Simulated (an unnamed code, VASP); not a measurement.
## InTe in two plane-wave programs

One calculation is typed for both programs; each brings its own data sets. How far apart do they land? The cell is taken from a series of runs on this material, whose earlier steps may have relaxed, scaled, displaced or heated it; both programs get it as it stands.

Main program and level: unnamed code; plane waves, with VASP 6.6.1 beside it; PBE.

## Step 1: The structure

The cell holds 4 atoms: 2 In and 2 Te. Its edges and angles: a = 4.559 Å, b = 4.559 Å, c = 34.500 Å, α = 90.0°, β = 90.0°, γ = 120.0°. Vacuum lies along c.

Structure file:

```xyz
4
Lattice="4.5586 0.0000 0.0000 -2.2793 3.9478 0.0000 0.0000 0.0000 34.5000" Properties=species:S:1:pos:R:3
In    0.0000    2.6319   12.4181
In    0.0000    2.6319    9.5819
Te    2.2793    1.3159   13.7060
Te    2.2793    1.3159    8.2940
```

## Step 2: VASP: zone-centre phonons, PBE

Second derivatives magnify differences that forces hide, and they need a tight electronic threshold.

Lines of VASP's logs that name or quote its potential files are left out.

The input, INCAR:

```
SYSTEM = InTe
PREC = Accurate
ENCUT = 500
EDIFF = 1E-08
NELM = 120
ISMEAR = 0
SIGMA = 0.01
LREAL = .FALSE.
ALGO = Normal
GGA = PE
NBANDS = 25
LORBIT = 11
LWAVE = .FALSE.
LCHARG = .FALSE.
ISIF = 2
IBRION = 8
LASPH = .TRUE.
GGA_COMPAT = .FALSE.
EFERMI = MIDGAP
NELMDL = -8
KPAR = 2
```

The input, POSCAR:

```
InTe
1.0
    4.5585689157      0.0000000000      0.0000000000
   -2.2792844578      3.9478364859      0.0000000000
    0.0000000000      0.0000000000     34.5000080000
In Te
2 2
Direct
    0.3333333333      0.6666666667      0.3599461556
    0.3333333333      0.6666666667      0.2777348559
    0.6666666666      0.3333333334      0.3972754056
    0.6666666666      0.3333333334      0.2404056059
```

The input, KPOINTS:

```
Automatic mesh
0
Gamma
9 9 1
0 0 0
```

PAW data sets: In_d and Te (PBE family, release 64).

On the command line:

```
$ mpirun -np 2 vasp_std
```

Numbers of over 12 decimals in the logs are rounded to 6 here.

The program printed:

```text
[banner, memory and clock lines left out]
running    2 mpi-ranks, on    1 nodes
 distrk:  each k-point on    1 cores,    2 groups
 distr:  one band on    1 cores,    1 groups

 POSCAR found type information on POSCAR InTe
 POSCAR found :  2 types and       4 ions
 LDA part: xc-table for (Slater+PW92), standard interpolation
 POSCAR, INCAR and KPOINTS ok, starting setup
 FFT: planning ... GRIDC
 FFT: planning ... GRID_SOFT
 FFT: planning ... GRID
 WAVECAR not read
 entering main loop
       N       E                     dE             d eps       ncg     rms          rms(c)
DAV:   1     0.272734554051E+03    0.27273E+03   -0.13637E+04   680   0.107E+03
DAV:   2     0.136047655831E+02   -0.25913E+03   -0.25583E+03   700   0.271E+02
DAV:   3    -0.119274674641E+02   -0.25532E+02   -0.25421E+02   791   0.108E+02
DAV:   4    -0.128772628967E+02   -0.94980E+00   -0.94901E+00   787   0.252E+01
DAV:   5    -0.128984936510E+02   -0.21231E-01   -0.21230E-01   893   0.364E+00
DAV:   6    -0.128994557255E+02   -0.96207E-03   -0.96207E-03   902   0.658E-01
DAV:   7    -0.128994807769E+02   -0.25051E-04   -0.25051E-04   951   0.935E-02
DAV:   8    -0.128994819749E+02   -0.11980E-05   -0.11976E-05   909   0.177E-02    0.632E+00
DAV:   9    -0.126958855400E+02    0.20360E+00   -0.43818E-01   792   0.750E+00    0.416E+00
DAV:  10    -0.126896647379E+02    0.62208E-02   -0.31544E-01   805   0.364E+00    0.816E-01
DAV:  11    -0.126839404632E+02    0.57243E-02   -0.30561E-02   755   0.177E+00    0.669E-01
DAV:  12    -0.126846366609E+02   -0.69620E-03   -0.43825E-03   741   0.345E-01    0.211E-01
DAV:  13    -0.126850867436E+02   -0.45008E-03   -0.41621E-04   774   0.121E-01    0.576E-02
DAV:  14    -0.126852974166E+02   -0.21067E-03   -0.15762E-04   620   0.579E-02    0.214E-02
[...]
DAV:  23    -0.126855331223E+02   -0.11729E-05   -0.54877E-09   534   0.310E-04    0.498E-04
DAV:  24    -0.126855337850E+02   -0.66270E-06    0.71405E-10   487   0.191E-04    0.130E-04
DAV:  25    -0.126855342950E+02   -0.50999E-06   -0.83172E-09   492   0.291E-04    0.821E-05
DAV:  26    -0.126855344261E+02   -0.13108E-06    0.47897E-09   482   0.115E-04    0.560E-05
DAV:  27    -0.126855346293E+02   -0.20323E-06    0.28641E-09   442   0.133E-04    0.745E-05
DAV:  28    -0.126855346623E+02   -0.32973E-07    0.51198E-09   506   0.929E-05    0.346E-05
DAV:  29    -0.126855346947E+02   -0.32382E-07    0.49856E-09   441   0.462E-05    0.393E-05
DAV:  30    -0.126855347013E+02   -0.66038E-08    0.52826E-09   460   0.271E-05
   1 F= -.12685535E+02 E0= -.12685535E+02  d E =0.000000E+00
 Linear response reoptimize wavefunctions to high precision
DAV:   1    -0.126855347059E+02   -0.46430E-08    0.52706E-09   419   0.258E-05
DAV:   2    -0.126855347060E+02   -0.78217E-10    0.52642E-09   347   0.129E-05
DAV:   3    -0.126855347059E+02    0.13461E-09    0.52918E-09   320   0.816E-06
 Linear response DOF=           4
 Linear response progress:
  Degree of freedom:   1/  4
       N       E                     dE             d eps       ncg     rms          rms(c)
RMM:   1    -0.233088378045E+00   -0.23309E+00   -0.14506E-01  2971   0.403E+00
RMM:   2    -0.235380429200E+00   -0.22921E-02   -0.14244E-02  3379   0.851E-01    0.932E-02
RMM:   3    -0.235370096627E+00    0.10333E-04   -0.16918E-03  3736   0.275E-01    0.425E-02
RMM:   4    -0.235213920899E+00    0.15618E-03   -0.15333E-04  3828   0.937E-02    0.265E-02
RMM:   5    -0.235167632923E+00    0.46288E-04   -0.27143E-05  3728   0.349E-02    0.613E-03
RMM:   6    -0.235149958917E+00    0.17674E-04   -0.13977E-06  3931   0.140E-02    0.167E-03
RMM:   7    -0.235149443626E+00    0.51529E-06    0.25969E-07  3987   0.507E-03    0.614E-04
RMM:   8    -0.235148349182E+00    0.10944E-05    0.93892E-07  4083   0.230E-03    0.277E-04
RMM:   9    -0.235148120443E+00    0.22874E-06   -0.29915E-07  4342   0.999E-04    0.147E-04
RMM:  10    -0.235148275819E+00   -0.15538E-06    0.51512E-08  4232   0.496E-04    0.551E-05
RMM:  11    -0.235148465643E+00   -0.18982E-06    0.10836E-07  4173   0.262E-04    0.477E-05
RMM:  12    -0.235148516716E+00   -0.51073E-07    0.25889E-08  4305   0.147E-04    0.233E-05
RMM:  13    -0.235148474070E+00    0.42646E-07    0.75819E-08  3902   0.907E-05    0.686E-05
RMM:  14    -0.235148479773E+00   -0.57028E-08    0.27300E-08  4135   0.504E-05    0.454E-05
 first order change of Fermi-energy   0.18250E-05
 force on displaced ion       1 direction 1 :  -3.401  -0.000   0.000
 Linear response progress:
  Degree of freedom:   2/  4
       N       E                     dE             d eps       ncg     rms          rms(c)
RMM:   1    -0.246362435764E+00   -0.24636E+00   -0.13722E-01   855   0.417E+00
RMM:   2    -0.249081352070E+00   -0.27189E-02   -0.21247E-02   944   0.995E-01    0.118E-01
RMM:   3    -0.248922085512E+00    0.15927E-03   -0.26451E-03  1098   0.364E-01    0.517E-02
RMM:   4    -0.248685199578E+00    0.23689E-03   -0.28428E-04  1079   0.113E-01    0.347E-02
RMM:   5    -0.248551329244E+00    0.13387E-03   -0.36569E-05  1066   0.454E-02    0.122E-02
RMM:   6    -0.248516635187E+00    0.34694E-04   -0.11577E-05  1113   0.207E-02    0.443E-03
RMM:   7    -0.248529583214E+00   -0.12948E-04   -0.90670E-07  1120   0.835E-03    0.294E-03
RMM:   8    -0.248535105890E+00   -0.55227E-05   -0.19825E-07  1195   0.338E-03    0.285E-03
RMM:   9    -0.248535861883E+00   -0.75599E-06    0.60643E-08  1166   0.143E-03    0.242E-03
RMM:  10    -0.248536871004E+00   -0.10091E-05    0.10037E-06   966   0.136E-03    0.248E-03
 first order change of Fermi-energy   0.14478E+00
 force on displaced ion       1 direction 3 :  -0.000  -0.000  -8.470
 Linear response progress:
  Degree of freedom:   3/  4
       N       E                     dE             d eps       ncg     rms          rms(c)
RMM:   1    -0.481459969455E-01   -0.48146E-01    0.61333E-02  3941   0.983E-01
RMM:   2    -0.464181788495E-01    0.17278E-02    0.54942E-04  3414   0.387E-01    0.892E-02
RMM:   3    -0.469836499602E-01   -0.56547E-03   -0.11125E-03  3872   0.140E-01    0.426E-02
RMM:   4    -0.470873452700E-01   -0.10370E-03   -0.10004E-04  3843   0.548E-02    0.279E-02
RMM:   5    -0.471484318045E-01   -0.61087E-04   -0.13300E-05  3783   0.221E-02    0.671E-03
RMM:   6    -0.471502543614E-01   -0.18226E-05   -0.90992E-07  3859   0.744E-03    0.322E-03
RMM:   7    -0.471463471636E-01    0.39072E-05   -0.15815E-07  3610   0.325E-03    0.633E-04
RMM:   8    -0.471485106015E-01   -0.21634E-05   -0.33025E-07  3935   0.114E-03    0.510E-04
RMM:   9    -0.471488780987E-01   -0.36750E-06    0.21052E-07  4201   0.428E-04    0.494E-04
RMM:  10    -0.471489265041E-01   -0.48405E-07    0.47221E-07  3339   0.245E-04    0.860E-05
RMM:  11    -0.471490436033E-01   -0.11710E-06   -0.33161E-08  4181   0.902E-05    0.324E-05
RMM:  12    -0.471490463377E-01   -0.27345E-08   -0.11140E-07  4159   0.333E-05    0.263E-05
RMM:  13    -0.471490580166E-01   -0.11679E-07    0.51013E-09  3597   0.188E-05    0.127E-05
RMM:  14    -0.471490478943E-01    0.10122E-07   -0.79859E-09  4047   0.763E-06    0.605E-06
RMM:  15    -0.471490471252E-01    0.76906E-09   -0.63607E-09  2940   0.371E-06    0.107E-06
 first order change of Fermi-energy  -0.51462E-05
 force on displaced ion       3 direction 1 :  -3.652  -0.001  -0.000
 Linear response progress:
  Degree of freedom:   4/  4
       N       E                     dE             d eps       ncg     rms          rms(c)
RMM:   1    -0.692637997235E-01   -0.69264E-01    0.64729E-02  1142   0.937E-01
RMM:   2    -0.683861320485E-01    0.87767E-03   -0.38869E-04   937   0.346E-01    0.849E-02
RMM:   3    -0.684456523301E-01   -0.59520E-04   -0.45397E-04  1114   0.151E-01    0.439E-02
RMM:   4    -0.684530659559E-01   -0.74136E-05   -0.57694E-05  1131   0.466E-02    0.355E-02
RMM:   5    -0.684167319126E-01    0.36334E-04   -0.25794E-05  1114   0.242E-02    0.111E-02
RMM:   6    -0.684028065655E-01    0.13925E-04   -0.90693E-06  1128   0.101E-02    0.636E-03
RMM:   7    -0.683992535531E-01    0.35530E-05   -0.20954E-06  1058   0.504E-03    0.364E-03
RMM:   8    -0.683971846783E-01    0.20689E-05    0.50536E-08  1021   0.293E-03    0.126E-03
RMM:   9    -0.683986313338E-01   -0.14467E-05   -0.51074E-07  1163   0.137E-03    0.117E-03
RMM:  10    -0.683992769099E-01   -0.64558E-06   -0.91442E-07  1045   0.875E-04    0.663E-04
RMM:  11    -0.683991678390E-01    0.10907E-06   -0.58773E-07  1005   0.430E-04    0.367E-04
RMM:  12    -0.684005778914E-01   -0.14101E-05    0.58443E-07  1011   0.421E-04    0.208E-04
RMM:  13    -0.684011053618E-01   -0.52747E-06    0.23855E-08  1145   0.227E-04    0.345E-04
RMM:  14    -0.684014783846E-01   -0.37302E-06   -0.16019E-07  1134   0.221E-04    0.114E-04
RMM:  15    -0.684014963811E-01   -0.17996E-07    0.19084E-07  1150   0.773E-05    0.478E-05
RMM:  16    -0.684014419445E-01    0.54437E-07   -0.73691E-08  1114   0.520E-05    0.178E-05
RMM:  17    -0.684013935918E-01    0.48353E-07    0.19564E-08  1131   0.492E-05    0.293E-05
RMM:  18    -0.684013838327E-01    0.97591E-08    0.38702E-08  1128   0.257E-05    0.157E-05
 first order change of Fermi-energy  -0.89525E-01
 force on displaced ion       3 direction 3 :   0.000   0.000  -4.192
 Linear response finished
```

From OUTCAR (step 2):

```text
ion  position               nearest neighbor table
   1  0.333  0.667  0.360-   2 2.84   3 2.93   3 2.93   3 2.93
   2  0.333  0.667  0.278-   1 2.84   4 2.93   4 2.93   4 2.93
   3  0.667  0.333  0.397-   1 2.93   1 2.93   1 2.93
   4  0.667  0.333  0.240-   2 2.93   2 2.93   2 2.93

  LATTYP: Found a hexagonal cell.
 ALAT       =     4.5585689157
 C/A-ratio  =     7.5681663781

 Subroutine GETGRP returns: Found 12 space group operations
 (whereof  6 operations were pure point group operations)

The static configuration has the point symmetry C_3v.
 The point group associated with its full space group is D_3h.

 Found     12 irreducible k-points:

   k-points           NKPTS =     12   k-points in BZ     NKDIM =     12   number of bands    NBANDS=     25

   dimension x,y,z NGX =    36 NGY =   36 NGZ =  252
   dimension x,y,z NGXF=    72 NGYF=   72 NGZF=  504

   ENCUT  =  500.0 eV  36.75 Ry    6.06 a.u.   8.31  8.31 62.90*2*pi/ulx,y,z

   NELECT =      38.0000    total number of electrons

 k-points in reciprocal lattice and weights: Automatic mesh
   0.00000000  0.00000000  0.00000000       0.012
   0.11111111  0.00000000  0.00000000       0.074
   0.22222222  0.00000000  0.00000000       0.074
   0.33333333  0.00000000  0.00000000       0.074
   0.44444444  0.00000000  0.00000000       0.074
   0.11111111  0.11111111  0.00000000       0.074
   0.22222222  0.11111111  0.00000000       0.148
   0.33333333  0.11111111  0.00000000       0.148
   0.44444444  0.11111111  0.00000000       0.074
   0.22222222  0.22222222  0.00000000       0.074
   0.33333333  0.22222222  0.00000000       0.148
   0.33333333  0.33333333  0.00000000       0.025

 average (electrostatic) potential at core
       1-104.0615       2-104.0615       3 -96.8838       4 -96.8838

  Total       -1.9215988     -1.9215988      0.0092803     -0.0000000      0.0000000      0.0000000
  in kB       -4.9586838     -4.9586838      0.0239478     -0.0000000      0.0000000      0.0000000
  external PRESSURE =      -3.2978066 kB  Pullay stress =       0.0000000 kB

  energy-cutoff  :      500.00
  volume of cell :      620.88
      direct lattice vectors                 reciprocal lattice vectors
     4.558568916  0.000000000  0.000000000     0.219367091  0.126651649  0.000000000
    -2.279284458  3.947836486  0.000000000     0.000000000  0.253303298  0.000000000
     0.000000000  0.000000000 34.500008000     0.000000000  0.000000000  0.028985501

 POSITION                                       TOTAL-FORCE (eV/Angst)
 -----------------------------------------------------------------------------------
     -0.00000      2.63189     12.41815        -0.000000      0.000000     -0.008276
     -0.00000      2.63189      9.58185        -0.000000      0.000000      0.008276
      2.27928      1.31595     13.70600         0.000000      0.000000      0.009905
      2.27928      1.31595      8.29400         0.000000     -0.000000     -0.009905
 -----------------------------------------------------------------------------------
    total drift:                                0.000000     -0.000000      0.000058

 Eigenvectors and eigenvalues of the dynamical matrix
 ----------------------------------------------------

   1 f  =    5.470913 THz    34.374757 2PiTHz  182.489999 cm-1    22.625866 meV
             X         Y         Z           dx          dy          dz
     -0.000000  2.631891 12.418145     0.000000   -0.000000   -0.663996
     -0.000000  2.631891  9.581855     0.000000   -0.000000    0.663996
      2.279284  1.315945 13.706005    -0.000000    0.000000    0.243123
      2.279284  1.315945  8.293995    -0.000000    0.000000   -0.243123

   2 f  =    4.140986 THz    26.018583 2PiTHz  138.128430 cm-1    17.125735 meV
             X         Y         Z           dx          dy          dz
     -0.000000  2.631891 12.418145     0.000000    0.000000   -0.514199
     -0.000000  2.631891  9.581855     0.000000    0.000000   -0.514199
      2.279284  1.315945 13.706005    -0.000000   -0.000000    0.485386
      2.279284  1.315945  8.293995    -0.000000   -0.000000    0.485386

   3 f  =    3.794602 THz    23.842187 2PiTHz  126.574297 cm-1    15.693206 meV
             X         Y         Z           dx          dy          dz
     -0.000000  2.631891 12.418145    -0.355130   -0.367530   -0.000000
     -0.000000  2.631891  9.581855    -0.355130   -0.367530   -0.000000
      2.279284  1.315945 13.706005     0.339567    0.351424    0.000000
      2.279284  1.315945  8.293995     0.339567    0.351424    0.000000

   4 f  =    3.794602 THz    23.842187 2PiTHz  126.574297 cm-1    15.693206 meV
             X         Y         Z           dx          dy          dz
     -0.000000  2.631891 12.418145    -0.367530    0.355130   -0.000000
     -0.000000  2.631891  9.581855    -0.367530    0.355130   -0.000000
      2.279284  1.315945 13.706005     0.351424   -0.339567   -0.000000
      2.279284  1.315945  8.293995     0.351424   -0.339567    0.000000

   5 f  =    3.649161 THz    22.928352 2PiTHz  121.722894 cm-1    15.091709 meV
             X         Y         Z           dx          dy          dz
     -0.000000  2.631891 12.418145     0.345281    0.357343   -0.000000
     -0.000000  2.631891  9.581855    -0.345281   -0.357343   -0.000000
      2.279284  1.315945 13.706005    -0.349571   -0.361783    0.000000
      2.279284  1.315945  8.293995     0.349571    0.361783    0.000000

   6 f  =    3.649161 THz    22.928352 2PiTHz  121.722894 cm-1    15.091709 meV
             X         Y         Z           dx          dy          dz
     -0.000000  2.631891 12.418145     0.357343   -0.345281   -0.000000
     -0.000000  2.631891  9.581855    -0.357343    0.345281   -0.000000
      2.279284  1.315945 13.706005    -0.361783    0.349571   -0.000000
      2.279284  1.315945  8.293995     0.361783   -0.349571    0.000000

   7 f  =    2.244300 THz    14.101351 2PiTHz   74.861780 cm-1     9.281674 meV
             X         Y         Z           dx          dy          dz
     -0.000000  2.631891 12.418145     0.000000    0.000000    0.243123
     -0.000000  2.631891  9.581855    -0.000000   -0.000000   -0.243123
      2.279284  1.315945 13.706005     0.000000    0.000000    0.663996
      2.279284  1.315945  8.293995    -0.000000   -0.000000   -0.663996

   8 f  =    0.866250 THz     5.442812 2PiTHz   28.895004 cm-1     3.582522 meV
             X         Y         Z           dx          dy          dz
     -0.000000  2.631891 12.418145     0.349549    0.361805    0.000000
     -0.000000  2.631891  9.581855    -0.349549   -0.361805    0.000000
      2.279284  1.315945 13.706005     0.345259    0.357364    0.000000
      2.279284  1.315945  8.293995    -0.345259   -0.357364    0.000000

   9 f  =    0.866250 THz     5.442812 2PiTHz   28.895004 cm-1     3.582522 meV
             X         Y         Z           dx          dy          dz
     -0.000000  2.631891 12.418145    -0.361805    0.349549   -0.000000
     -0.000000  2.631891  9.581855     0.361805   -0.349549   -0.000000
      2.279284  1.315945 13.706005    -0.357364    0.345259   -0.000000
      2.279284  1.315945  8.293995     0.357364   -0.345259   -0.000000

  10 f/i=    0.010129 THz     0.063643 2PiTHz    0.337868 cm-1     0.041890 meV
             X         Y         Z           dx          dy          dz
     -0.000000  2.631891 12.418145    -0.000000    0.000000    0.485386
     -0.000000  2.631891  9.581855    -0.000000    0.000000    0.485386
      2.279284  1.315945 13.706005    -0.000000    0.000000    0.514199
      2.279284  1.315945  8.293995    -0.000000    0.000000    0.514199

  11 f/i=    0.015074 THz     0.094711 2PiTHz    0.502806 cm-1     0.062340 meV
             X         Y         Z           dx          dy          dz
     -0.000000  2.631891 12.418145    -0.134475    0.469809   -0.000000
     -0.000000  2.631891  9.581855    -0.134475    0.469809   -0.000000
      2.279284  1.315945 13.706005    -0.140638    0.491342   -0.000000
      2.279284  1.315945  8.293995    -0.140638    0.491342   -0.000000

  12 f/i=    0.015074 THz     0.094711 2PiTHz    0.502806 cm-1     0.062340 meV
             X         Y         Z           dx          dy          dz
     -0.000000  2.631891 12.418145    -0.469809   -0.134475   -0.000000
     -0.000000  2.631891  9.581855    -0.469809   -0.134475   -0.000000
      2.279284  1.315945 13.706005    -0.491342   -0.140638   -0.000000
      2.279284  1.315945  8.293995    -0.491342   -0.140638   -0.000000

 ELASTIC MODULI CONTR FROM IONIC RELAXATION (kBar)
 Direction    XX          YY          ZZ          XY          YZ          ZX
 --------------------------------------------------------------------------------
 XX         -45.6914    -25.5646    -29.8459     -0.0000      0.0000     -0.0000
 YY         -25.5646    -45.6914    -29.8459     -0.0000     -0.0000      0.0000
 ZZ         -29.8459    -29.8459   -127.8312     -0.0000      0.0000     -0.0000
 XY          -0.0000     -0.0000     -0.0000    -10.0634     -0.0000      0.0000
 YZ           0.0000     -0.0000      0.0000      0.0000    -33.5999     -0.0000
 ZX           0.0000      0.0000     -0.0000      0.0000     -0.0000    -66.8789
 --------------------------------------------------------------------------------
```

(Part 1 of 2 ends here.)

[Lines on the potential files, build, host, timing and source positions are cut from VASP's logs without a mark.]

[Logs are printed without paths, hosts, clocks, repeated set-up lines and the standing remarks that a program may print on its own settings, such as how far it seeks lower states.]

[Hosts, paths, dates, database ids (printed as entryN), source tags and the programs' standing remarks are cut or masked in the printed files.]

[VASP runs that did not converge can be left out without a line of their own.]
